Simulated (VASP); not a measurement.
# CeMg (space group P-6m2): computed properties

These are PBEsol GGA, VASP's PBE PAW potentials (set 64) (plane waves; VASP) values and carry that method's errors.

space group: P-6m2 (187)
cell: a = 3.0304 Å, b = 3.0304 Å, c = 5.9168 Å, α = 90.00°, β = 90.00°, γ = 120.00°
volume per atom: 23.53 Å³/atom
band gap (over mesh and band path): none (metal, semimetal or under 0.01 eV)
Hill bulk modulus: 52.1 GPa
Hill shear modulus: 40.7 GPa
Poisson's ratio: 0.190
density: 5.80 g/cm³
optical Γ-point spectrum: 90 (×2), 199 cm⁻¹
C11: 148 GPa
C12: -4.9 GPa
C13: 17.1 GPa
C33: 114 GPa
C44: 19.0 GPa
C66: 76.6 GPa

```cif
data_CeMg
_chemical_formula_sum 'Ce1 Mg1'
_space_group_name_H-M_alt 'P-6m2'
_space_group_IT_number 187
_space_group_name_Hall 'P -6 2'
_cell_length_a 3.03037
_cell_length_b 3.03037
_cell_length_c 5.91678
_cell_angle_alpha 90.000
_cell_angle_beta 90.000
_cell_angle_gamma 120.000
loop_
_atom_site_label
_atom_site_type_symbol
_atom_site_symmetry_multiplicity
_atom_site_Wyckoff_symbol
_atom_site_fract_x
_atom_site_fract_y
_atom_site_fract_z
_atom_site_occupancy
Ce1 Ce 1 b 0.00000 0.00000 0.50000 1
Mg1 Mg 1 e 0.66667 0.33333 0.00000 1
```

Finite-difference elastic constants of metals are sensitive to mesh and smearing; shear constants can be off by tens of GPa.

The structure comes from a computed database's CeMg entry (P-6m2); it is a hypothetical phase, as CeMg is known in the cubic CsCl type. It was relaxed first. Symmetry was kept, so distortions that lower it aren't found. The run is not spin-polarised, so no magnetic state was tried, though Ce carries a local 4f moment in the known CeMg. Without it, the volume can come out too small and the elastic constants can be off.
